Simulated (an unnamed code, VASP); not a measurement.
# Cross-check of SiC between VASP and the unnamed code

Aim: how closely do two programs agree when they are given the same cell, functional and k mesh? The structure shown is the end of the unnamed-code relaxation below.

Main program and level: unnamed code; plane waves, with VASP 6.6.1 beside it; PBEsol.

### 1. Starting point

Symmetry: P6_3mc, No. 186, hexagonal system. Conventional cell: a = 3.054 Å, b = 3.054 Å, c = 5.011 Å, α = 90.00°, β = 90.00°, γ = 120.00°. Si has 4 C at 1.87 to 1.88 Å nearest. Nearest to C lie 4 Si at 1.87 to 1.88 Å. Farther neighbours are not listed.

As a file:

```cif
data_structure
_symmetry_space_group_name_H-M 'P 1'
_symmetry_Int_Tables_number 1
_cell_length_a 3.0541
_cell_length_b 3.0541
_cell_length_c 5.0111
_cell_angle_alpha 90.000
_cell_angle_beta 90.000
_cell_angle_gamma 120.000
_cell_volume 40.48
loop_
_atom_site_label
_atom_site_type_symbol
_atom_site_fract_x
_atom_site_fract_y
_atom_site_fract_z
_atom_site_occupancy
Si1 Si 0.33333 0.66667 0.00090 1
Si2 Si 0.66667 0.33333 0.50090 1
C3 C 0.66667 0.33333 0.12511 1
C4 C 0.33333 0.66667 0.62511 1
```

### 2. The unnamed code: relaxation, PBEsol

The unnamed code runs on its PAW soft_1 files.

This run makes the geometry at which the two programs are then compared.

Contents of input.yaml:

```yaml
crystal:
  lattice:
    - [3.0759067683, 0.0, 0.0]
    - [-1.5379533842, 2.663813401, 0.0]
    - [0.0, 0.0, 5.0476739745]
  atoms:
    - { symbol: Si, position: [0.3333333333, 0.6666666667, 0.0009130906] }
    - { symbol: Si, position: [0.6666666667, 0.3333333333, 0.5009130906] }
    - { symbol: C, position: [0.6666666667, 0.3333333333, 0.1250938394] }
    - { symbol: C, position: [0.3333333333, 0.6666666667, 0.6250938394] }
kpoints:
  mp_grid: { grid: [10, 10, 6] }
scf:
  occupations: { method: fermi_dirac, width: 0.02 }
hamiltonian:
  xc: pbesol
  pseudopotentials: { kind: paw, paw: { folder: soft_1 }, xc_functional: pbe }
basis:
  ecutwfc: 600
output:
  forces: true
  stress: true
relax:
  f_tol: 0.005
  max_steps: 70
  cell: { stress_tol: 0.02, p_target: 5 }
```

Started as:

```sh
dft run input.yaml --threads 4 --pin off --max-ram 10240MiB --backend cpu --events-out ev --progress --plain --runs-dir out
```

Numbers of over 12 decimals in the logs are rounded to 6 here.

The log of the run:

```text
Engine: dft, aarch64-unknown-linux-gnu
Pseudopotentials: kind: paw
Pseudopotential: Si, paw, valence charge 4, recommended cutoff 420 eV (normal), soft_1/Si.paw
Pseudopotential: C, paw, valence charge 4, recommended cutoff 420 eV (normal), soft_1/C.paw
Functional definition: PBEsol
  exchange = pbesol_x
  correlation = pbesol_c
Crystal: 4 atoms, lattice volume = 41.359 Å³
Basis set: ecut = 600 eV, 1389 PW (Γ), exchange–correlation on 50×50×90 points (8 copies of the dense FFT grid, shifted against one another)
Bands: 12, of which v1, the nominal top of the filled ones, is band 8 counted from 1 (7 counted from 0)
Symmetry: 12 space group operations
Space group: P63mc (ITA 186), of the structure as read, at distance tolerance 3.5e-5 Å
k-points: 56 of 600 (time reversal used)
Non-local potential: Si, projectors of the file, l = 0: 2, l = 1: 2, l = 2: 1
Non-local potential: C, projectors of the file, l = 0: 2, l = 1: 2, l = 2: 1
PAW form: soft (Blöchl's): semilocal exchange-correlation on the pseudo side does not see the compensation charge
PAW frozen core: Si, regenerated for the run's functional, and the local potential with it (the file was generated under x = pbe(κ = 0.804, μ = 0.219515), c = pbe(β = 0.066725))
PAW frozen core: C, regenerated for the run's functional, and the local potential with it (the file was generated under x = pbe(κ = 0.804, μ = 0.219515), c = pbe(β = 0.066725))
PAW one-centre angular grid: Si, 110 points (default); XC on 64 Gauss nodes
PAW one-centre angular grid: C, 110 points (default); XC on 64 Gauss nodes
Initial density: superposition of atomic densities (chi_scale 0.1, normalization cell, long waves kept (reshape's long-wave potential 0.00 eV rms))
Initial wavefunctions: pseudopotential atomic-orbital guess
Functional: x = pbesol(κ = 0.804, μ = 0.123457), c = pbesol(β = 0.046)
SCF iter   1: F=—  HF=-1740.295838 eV  |F-HF|=—  |Δ(HF+E_count)|=         —  Δρ=1.34e-1  dr2=9.00e0  ethr=3.10e-3  ⟨swp⟩=6.0  Hψ=4861  notcnv=0
preconditioner: auto → none  [insulator: Δε(μ)=4.348 eV  Ē_g=12.714 eV  σ=0.020 eV  W_gap=1.00  n_scr=2 (ndim 8)  ℏωp=23.1 eV  f_vac=0.000  D(μ)=0.00/eV (n_scr^D=0)  ε∞_Penn≈4.3]
SCF iter   2: F=—  HF=-1737.579047 eV  |F-HF|=—  |Δ(HF+E_count)|=    2.72e0  Δρ=4.74e-2  dr2=5.67e-1  ethr=3.10e-3  ⟨swp⟩=4.1  Hψ=2198  notcnv=0
SCF iter   3: F=—  HF=-1737.427221 eV  |F-HF|=—  |Δ(HF+E_count)|=   1.52e-1  Δρ=1.87e-2  dr2=7.38e-2  ethr=3.10e-3  ⟨swp⟩=2.4  Hψ=1483  notcnv=0
SCF iter   4: F=—  HF=-1737.415538 eV  |F-HF|=—  |Δ(HF+E_count)|=   1.17e-2  Δρ=1.47e-3  dr2=5.66e-4  ethr=4.61e-4  ⟨swp⟩=2.0  Hψ=895  notcnv=0
SCF iter   5: F=—  HF=-1737.415694 eV  |F-HF|=—  |Δ(HF+E_count)|=   1.56e-4  Δρ=2.04e-4  dr2=6.09e-6  ethr=3.54e-6  ⟨swp⟩=2.6  Hψ=1162  notcnv=0
SCF iter   6: F=—  HF=-1737.415698 eV  |F-HF|=—  |Δ(HF+E_count)|=   3.98e-6  Δρ=6.50e-5  dr2=9.56e-7  ethr=3.81e-8  ⟨swp⟩=2.0  Hψ=1120  notcnv=0
SCF iter   7: F=-1737.415698 eV  HF=-1737.415698 eV  |F-HF|=2.17e-8  |Δ(HF+E_count)|=   2.99e-7  Δρ=1.56e-5  dr2=4.78e-8  ethr=6.25e-10  ⟨swp⟩=3.2  Hψ=2841  notcnv=0
SCF 1 converged in 7 iterations: F = -1737.415698 eV  dr2 = 4.78e-8
  greatest PAW one-centre occupation: 0.645 electrons in one spin orbital (limit 2), on the C atom at site 3 (counted from 0), in its partial waves of l = 0
relax step   1: F+E_penalty+E_count = -1737.41569803 eV  Δ(F+E_penalty+E_count) = +0.000e0 eV  max|allowed force component| = 4.347e-5 eV/Å  Δτ_max = 0.0000 Å  P = +0.002 GPa  Ω = 41.359 Å³  (7 SCF iters, dr2 threshold 1.00e-7 eV, accepted)
[...]
relax step   2: F+E_penalty+E_count = -1737.41154243 eV  Δ(F+E_penalty+E_count) = +4.156e-3 eV  max|allowed force component| = 1.582e-3 eV/Å  Δτ_max = 0.0001 Å  P = +2.747 GPa  Ω = 40.864 Å³  energy of the carried Pulay correction = +4.796e-5 eV  (4 SCF iters, dr2 threshold 4.00e-7 eV, accepted)
[...]
relax step   3: F+E_penalty+E_count = -1737.40190580 eV  Δ(F+E_penalty+E_count) = +9.637e-3 eV  max|allowed force component| = 9.985e-4 eV/Å  Δτ_max = 0.0000 Å  P = +5.071 GPa  Ω = 40.467 Å³  energy of the carried Pulay correction = +8.693e-5 eV  (4 SCF iters, dr2 threshold 4.00e-7 eV, accepted)
[...]
relax step   4: F+E_penalty+E_count = -1737.40228600 eV  Δ(F+E_penalty+E_count) = -3.802e-4 eV  max|allowed force component| = 4.970e-4 eV/Å  Δτ_max = 0.0000 Å  P = +5.000 GPa  Ω = 40.479 Å³  energy of the carried Pulay correction = +8.572e-5 eV  (3 SCF iters, dr2 threshold 2.42e-8 eV, accepted)
[...]
relax step   5: F+E_penalty+E_count = -1737.40219744 eV  Δ(F+E_penalty+E_count) = +8.856e-5 eV  max|allowed force component| = 4.613e-4 eV/Å  Δτ_max = 0.0000 Å  P = +4.999 GPa  Ω = 40.479 Å³  stress off target by 6.86e-3 GPa  SCF on the basis re-selected at this cell (its energy is not comparable with the rows above)  (5 SCF iters)
basis re-selected at this cell: Δ(F+E_penalty+E_count) = +8.856e-5 eV, ΔP = -0.001 GPa vs the last step (what re-selecting the basis moved, of the pressure what is left beyond the Pulay correction that the steps carried, after the strain that the cell walked since its last selection, with what the two solves' SCF thresholds leave and, on support functions, any second-order correction that the steps lacked; it is no m [...]
SCF converged after 5 iterations
Free energy (F): -1737.402197 eV
Harris-Foulkes:  -1737.402197 eV  (|F-HF|=0.00e0)
Internal energy: -1737.402197 eV  (E = F + TS)
E sigma→0 (E₀):  -1737.402197 eV
Fermi energy:    10.962837 eV
--- Per-component energies (eV) ---
  E_band       = 59.744766
  E_kinetic    = 268.280111
  E_local      = -188.724859  (includes V_loc(G=0)·N_el)
  E_nonlocal   = 91.223883
  E_hartree    = 63.099570
  E_xc         = -210.450627
  E_vxc        = -218.092105  (∫ρ·V_xc dr)
  E_paw        = -1187.984868  (= ΣΔE_a)
  E_vpaw       = -19.141428  (= ΣTr[D̂ρ^β])
  E_aug_tail   = 0.000025  (compensation charges beyond the density's cutoff)
  E_ewald      = -572.950755
  E_core_change = 0.105322  (= ΣΔE_core)
  E_smearing   = -0.000000  (= −TS)
  E_closure    = 0.000000  (closes the sum)
  Σ components = -1737.402197   (vs F -1737.402197, Δ=0.00e0)
--- Forces (eV/Å), atoms counted from 1 ---
  atom   1  Si     0.00000000     0.00000000     0.00046134
  atom   2  Si    -0.00000000    -0.00000000     0.00046134
  atom   3  C     -0.00000000    -0.00000000    -0.00046132
  atom   4  C      0.00000000    -0.00000000    -0.00046132
  max |Σ_I F_I| component: 3.33e-8 eV/Å
--- Stress (GPa, compression-positive) ---
        5.002055       0.000000       0.000000
        0.000000       5.002055       0.000000
        0.000000       0.000000       4.993140
  P = ⅓ Tr σ = 4.9991 GPa (49.991 kbar)
--- Relaxed structure (4 steps of the walk, 4 accepted, 1 SCFs on fresh bases) ---
  F+E_penalty+E_count = -1737.40219744 eV   max|allowed force component| = 4.613e-4 eV/Å   (the final SCF, on the basis selected at the relaxed cell)
  cell:  # Å, volume = 40.4788 Å³
    - [3.054089, 2.8662723445996466e-11, -1.3761344490284712e-18]
    - [-1.527044, 2.644918, 8.160396298835905e-19]
    - [-2.2582862768777813e-18, 2.424955816107991e-19, 5.011106]
  atoms:
    - { symbol: Si, position: [0.333333, 0.666667, 0.000899169] }
    - { symbol: Si, position: [0.666667, 0.333333, 0.500899] }
    - { symbol: C, position: [0.666667, 0.333333, 0.125108] }
    - { symbol: C, position: [0.333333, 0.666667, 0.625108] }
```

Together with a second run for the bands (not shown), it took 7.9 s on 4 threads of Arm Neoverse V1, shared host.

Reading the cycles: dr2 is the Hartree energy of the density residual (eV), the measure of convergence; HF is the Harris–Foulkes estimate of the energy, which meets the free energy F at convergence.

### 3. VASP: single point, PBEsol, pair 1

The same cell, functional, mesh and smearing now go to VASP, with its own data sets.

Lines of VASP's logs that name or quote its potential files are left out.

Contents of INCAR:

```
SYSTEM = SiC
PREC = Accurate
ENCUT = 600
EDIFF = 1E-06
NELM = 120
ISMEAR = -1
SIGMA = 0.02
LREAL = .FALSE.
ALGO = Normal
GGA = PS
NBANDS = 14
LORBIT = 11
LWAVE = .FALSE.
LCHARG = .FALSE.
ISIF = 2
LASPH = .TRUE.
GGA_COMPAT = .FALSE.
EFERMI = MIDGAP
```

Contents of POSCAR:

```
SiC
1.0
    3.0540887404      0.0000000000      0.0000000000
   -1.5270443702      2.6449184345      0.0000000000
    0.0000000000      0.0000000000      5.0111061746
Si C
2 2
Direct
    0.3333333334      0.6666666668      0.0008991695
    0.6666666668      0.3333333334      0.5008991695
    0.6666666668      0.3333333334      0.1251077605
    0.3333333334      0.6666666668      0.6251077605
```

Contents of KPOINTS:

```
Automatic mesh
0
Gamma
10 10 6
0 0 0
```

Potentials, in the order of the species: Si and C (PBE family, release 64).

Started as:

```sh
mpirun -np 1 vasp_std
```

The log of the run:

```text
[banner, memory and clock lines left out]
running    1 mpi-ranks, on    1 nodes
 distrk:  each k-point on    1 cores,    1 groups
 distr:  one band on    1 cores,    1 groups

 POSCAR found type information on POSCAR SiC
 POSCAR found :  2 types and       4 ions
|                                                                             |
|               ----> ADVICE to this user running VASP <----                  |
|                                                                             |
|     You enforced a specific xc type in the INCAR file but a different       |
|     [... a line on the potential file left out ...]
|     I HOPE YOU KNOW WHAT YOU ARE DOING!                                     |
|                                                                             |

 LDA part: xc-table for (Slater+PW92), standard interpolation
 POSCAR, INCAR and KPOINTS ok, starting setup
 FFT: planning ... GRIDC
 FFT: planning ... GRID_SOFT
 FFT: planning ... GRID
 WAVECAR not read
 entering main loop
       N       E                     dE             d eps       ncg     rms          rms(c)
DAV:   1     0.343768467509E+02    0.34377E+02   -0.79746E+03  1568   0.115E+03
DAV:   2    -0.325010602683E+02   -0.66878E+02   -0.61353E+02  2200   0.185E+02
DAV:   3    -0.355135980105E+02   -0.30125E+01   -0.29981E+01  2150   0.371E+01
DAV:   4    -0.355418539351E+02   -0.28256E-01   -0.28245E-01  1778   0.429E+00
DAV:   5    -0.355422061214E+02   -0.35219E-03   -0.35211E-03  2168   0.453E-01    0.127E+01
DAV:   6    -0.319668011092E+02    0.35754E+01   -0.80152E+00  2024   0.174E+01    0.586E+00
DAV:   7    -0.318400083941E+02    0.12679E+00   -0.10632E+00  2158   0.637E+00    0.243E+00
DAV:   8    -0.318117813804E+02    0.28227E-01   -0.58706E-02  1868   0.158E+00    0.586E-01
DAV:   9    -0.318085876322E+02    0.31937E-02   -0.77454E-03  2006   0.602E-01    0.119E-01
DAV:  10    -0.318087061012E+02   -0.11847E-03   -0.54505E-04  1922   0.158E-01    0.531E-02
DAV:  11    -0.318087103050E+02   -0.42038E-05   -0.32182E-05  1946   0.468E-02    0.118E-02
DAV:  12    -0.318087105708E+02   -0.26581E-06   -0.21860E-06  1838   0.101E-02
   1 F= -.31808711E+02 E0= -.31808711E+02  d E =0.000000E+00
```

Hardware: 1 MPI rank of Intel Xeon Platinum 8259CL at 2.50GHz (Skylake/Cascade Lake), shared host.

Parts of OUTCAR (step 3):

```text
ion  position               nearest neighbor table
   1  0.333  0.667  0.001-   3 1.87   3 1.87   3 1.87   4 1.88   2 3.06   2 3.06   2 3.06   2 3.06
                             2 3.06   2 3.06
   2  0.667  0.333  0.501-   4 1.87   4 1.87   4 1.87   3 1.88   1 3.06   1 3.06   1 3.06   1 3.06
                             1 3.06   1 3.06
   3  0.667  0.333  0.125-   1 1.87   1 1.87   1 1.87   2 1.88
   4  0.333  0.667  0.625-   2 1.87   2 1.87   2 1.87   1 1.88

  LATTYP: Found a hexagonal cell.
 ALAT       =     3.0540887404
 C/A-ratio  =     1.6407860415

 Subroutine GETGRP returns: Found 12 space group operations
 (whereof  6 operations were pure point group operations)

The static configuration has the point symmetry C_3v.
 The point group associated with its full space group is C_6v.

 Found     56 irreducible k-points:

   k-points           NKPTS =     56   k-points in BZ     NKDIM =     56   number of bands    NBANDS=     14

   dimension x,y,z NGX =    24 NGY =   24 NGZ =   40
   dimension x,y,z NGXF=    48 NGYF=   48 NGZF=   80

   ENCUT  =  600.0 eV  44.10 Ry    6.64 a.u.   6.10  6.10 10.01*2*pi/ulx,y,z

   NELECT =      16.0000    total number of electrons

 k-points in reciprocal lattice and weights: Automatic mesh
   0.00000000  0.00000000  0.00000000       0.002
   0.10000000  0.00000000  0.00000000       0.010
   0.20000000  0.00000000  0.00000000       0.010
   0.30000000  0.00000000  0.00000000       0.010
   0.40000000  0.00000000  0.00000000       0.010
   0.50000000  0.00000000  0.00000000       0.005
   0.10000000  0.10000000  0.00000000       0.010
   0.20000000  0.10000000  0.00000000       0.020
   0.30000000  0.10000000  0.00000000       0.020
[...]
0.40000000  0.20000000  0.50000000       0.010
   0.30000000  0.30000000  0.50000000       0.010

 average (electrostatic) potential at core
       1 -79.8157       2 -79.8157       3 -44.6287       4 -44.6287

 E-fermi :   9.5743

 k-point     1 :       0.0000    0.0000    0.0000
  band No.  band energies     occupation
    ...
      4       7.1227      2.00000
      5       7.1227      2.00000
      6       8.3418      2.00000
      7       8.4559      2.00000
      8       8.4559      2.00000
      9      13.3755      0.00000
     10      14.8349      0.00000
     11      15.1767      0.00000
     12      15.1767      0.00000
     13      16.3195      0.00000
    ...

 k-point     2 :       0.1000    0.0000    0.0000
  band No.  band energies     occupation
    ...
      4       6.1605      2.00000
      5       6.8188      2.00000
      6       7.8114      2.00000
      7       8.2244      2.00000
      8       8.3600      2.00000
      9      13.8083      0.00000
     10      14.7557      0.00000
     11      15.3582      0.00000
     12      15.5386      0.00000
     13      16.4526      0.00000
    ...

 k-point     3 :       0.2000    0.0000    0.0000
  band No.  band energies     occupation
    ...
      4       4.2295      2.00000
      5       6.1955      2.00000
      6       6.3364      2.00000
      7       7.7902      2.00000
      8       8.0482      2.00000
      9      12.9859      0.00000
     10      14.9853      0.00000
     11      15.6843      0.00000
     12      16.1314      0.00000
     13      16.2473      0.00000
    ...

  Total        1.3233652      1.3233652      1.3192596      0.0000000      0.0000000      0.0000000
  in kB       52.3796705     52.3796705     52.2171652      0.0000000      0.0000000      0.0000000
  external PRESSURE =      52.3255020 kB  Pullay stress =       0.0000000 kB

  energy-cutoff  :      600.00
  volume of cell :       40.48
      direct lattice vectors                 reciprocal lattice vectors
     3.054088740  0.000000000  0.000000000     0.327429910  0.189041746  0.000000000
    -1.527044370  2.644918435  0.000000000     0.000000000  0.378083493  0.000000000
     0.000000000  0.000000000  5.011106175     0.000000000  0.000000000  0.199556738

 POSITION                                       TOTAL-FORCE (eV/Angst)
 -----------------------------------------------------------------------------------
      0.00000      1.76328      0.00451        -0.000000      0.000000     -0.000288
      1.52704      0.88164      2.51006         0.000000     -0.000000     -0.000288
      1.52704      0.88164      0.62693         0.000000      0.000000      0.000288
      0.00000      1.76328      3.13248        -0.000000      0.000000      0.000288
 -----------------------------------------------------------------------------------
    total drift:                               -0.000000     -0.000000      0.000112

  FREE ENERGIE OF THE ION-ELECTRON SYSTEM (eV)
  ---------------------------------------------------
  free  energy   TOTEN  =       -31.8087105708 eV

  energy  without entropy=      -31.8087105708  energy(sigma->0) =      -31.80871057

 total charge
# of ion       s       p       d       tot
------------------------------------------
    1        0.712   0.985   0.000   1.697
    2        0.712   0.985   0.000   1.697
    3        0.834   1.723   0.000   2.557
    4        0.834   1.723   0.000   2.557
--------------------------------------------------
tot          3.092   5.416   0.000   8.508

[... 3 further parts left out ...]
```

The run ends at a pressure of 5.23 GPa, with forces up to 2.9e-4 eV/Å.

### 4. Side by side

Known differences besides the potentials themselves: the unnamed code makes its cores anew for this functional, VASP keeps those of its PBE data sets; the unnamed code's pressure holds a Pulay correction, VASP's none. Total energies have different zeros and are not compared.

Both answers:

```tsv
quantity	unnamed code	VASP	difference
pressure (GPa)	5.00	5.23	-0.23
gap on the k mesh (eV)	2.248	2.237	+0.011
```

A gap on the mesh is an upper bound, since the band edges may lie between its points.

### 5. The unnamed code: relaxation, PBEsol

This run makes the geometry at which the two programs are then compared. The cell compared in this pair holds 42.14 Å³, against 40.48 Å³ for the pair before.

The structure compared here is the end of the unnamed-code relaxation.

Edit input.yaml of step 2 so:

```diff
@@ -25,2 +25,2 @@
   max_steps: 70
-  cell: { stress_tol: 0.02, p_target: 5 }
+  cell: { stress_tol: 0.02, p_target: -4 }
```

Started as:

```sh
dft run input.yaml --threads 4 --pin off --max-ram 10240MiB --backend cpu --events-out ev --progress --plain --runs-dir out
```

The log of the run:

```text
[...]
Crystal: 4 atoms, lattice volume = 41.359 Å³
Basis set: ecut = 600 eV, 1389 PW (Γ), exchange–correlation on 50×50×90 points (8 copies of the dense FFT grid, shifted against one another)
Bands: 12, of which v1, the nominal top of the filled ones, is band 8 counted from 1 (7 counted from 0)
Symmetry: 12 space group operations
[...]
k-points: 56 of 600 (time reversal used)
[...]
cell:  # Å, volume = 42.1362 Å³
    - [3.094932, 2.90460371541832e-11, 1.1990569777353809e-18]
    - [-1.547466, 2.680289, -7.11118153740866e-19]
    - [1.9676957581623158e-18, -2.1145184078611337e-19, 5.079520]
  atoms:
    - { symbol: Si, position: [0.333333, 0.666667, 0.000928312] }
    - { symbol: Si, position: [0.666667, 0.333333, 0.500928] }
    - { symbol: C, position: [0.666667, 0.333333, 0.125079] }
    - { symbol: C, position: [0.333333, 0.666667, 0.625079] }
[key lines of the parts left out:]
SCF converged after 4 iterations
Free energy (F): -1737.405848 eV
Fermi energy:    10.483432 eV
P = ⅓ Tr σ = -3.9996 GPa (-39.996 kbar)
```

Together with a second run for the bands (not shown), it took 7.9 s on 4 threads of Arm Neoverse V1, shared host.

(Continued in part 2 of 2.)

[Lines on the potential files, build, host, timing and source positions are cut from VASP's logs without a mark.]

[Logs are printed without paths, hosts, clocks, repeated set-up lines and the standing remarks that a program may print on its own settings, such as how far it seeks lower states.]

[Hosts, paths, dates, database ids (printed as entryN), source tags and the programs' standing remarks are cut or masked in the printed files.]

[VASP runs that did not converge can be left out without a line of their own.]
